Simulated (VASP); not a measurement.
A convergence study with VASP on PdIn (CsCl type): one setting is varied, all else stays as given below, so the limit is that of these other settings. The cell's lengths are 1 % over those of the tabulated start and one atom is moved, so it is off equilibrium.

```
InPd
1.0
    3.28250     0.00000     0.00000
    0.00000     3.28250     0.00000
    0.00000     0.00000     3.28250
In Pd
1 1
Direct
  0.50000   0.50000   0.50000
  0.01846   0.00000   0.00000
```

Method: PBE GGA, VASP's PBE PAW potentials (set 64) (plane waves; VASP). The tightest run used: 1000 eV cut-off, 12×12×12 Γ-centred mesh, first-order Methfessel-Paxton smearing of 0.10 eV, potentials In_d Pd.

Q: The settings run are ENCUT = 150; ENCUT = 200; ENCUT = 250; ENCUT = 300; ENCUT = 350; ENCUT = 400; ENCUT = 450; ENCUT = 500; ENCUT = 550; ENCUT = 600; ENCUT = 650; ENCUT = 700; ENCUT = 750; ENCUT = 800; ENCUT = 850; ENCUT = 1000. From which on does the stress (every component) stay within 0.1 GPa of the tightest run?

A: From ENCUT = 450 on: it is off by 0.01 there and by no more than 0.1 in any finer run, while ENCUT = 400 is off by 0.27.
```csv
setting,E (eV/atom),pressure (GPa),largest force (eV/Å),plane waves,difference judged (GPa)
ENCUT = 150,-1.6536,-353.10,0.260,157,355.81
ENCUT = 200,-4.2676,-36.40,0.261,251,39.11
ENCUT = 250,-4.3672,1.22,0.241,328,1.47
ENCUT = 300,-4.3682,2.20,0.240,437,0.49
ENCUT = 350,-4.3660,1.86,0.240,552,0.84
ENCUT = 400,-4.3664,2.42,0.240,660,0.27
ENCUT = 450,-4.3666,2.70,0.239,784,0.01
ENCUT = 500,-4.3665,2.65,0.239,922,0.04
ENCUT = 550,-4.3664,2.60,0.239,1064,0.09
ENCUT = 600,-4.3665,2.64,0.239,1208,0.05
ENCUT = 650,-4.3665,2.68,0.239,1357,0.01
ENCUT = 700,-4.3665,2.69,0.239,1504,0.00
ENCUT = 750,-4.3665,2.69,0.239,1675,0.01
ENCUT = 800,-4.3665,2.69,0.239,1856,0.00
ENCUT = 850,-4.3663,2.69,0.239,2012,0.00
ENCUT = 1000,-4.3662,2.69,0.239,2562,0.00
```

Left out are rungs that failed or repeat a setting and relaxations that didn't move; long series are thinned to 24 rows.

The compound is PdIn in the CsCl type structure. The cell was not relaxed at this level, it is distorted from the ideal structure. The electron count is odd and the run is not spin-polarised, which forces a metal.
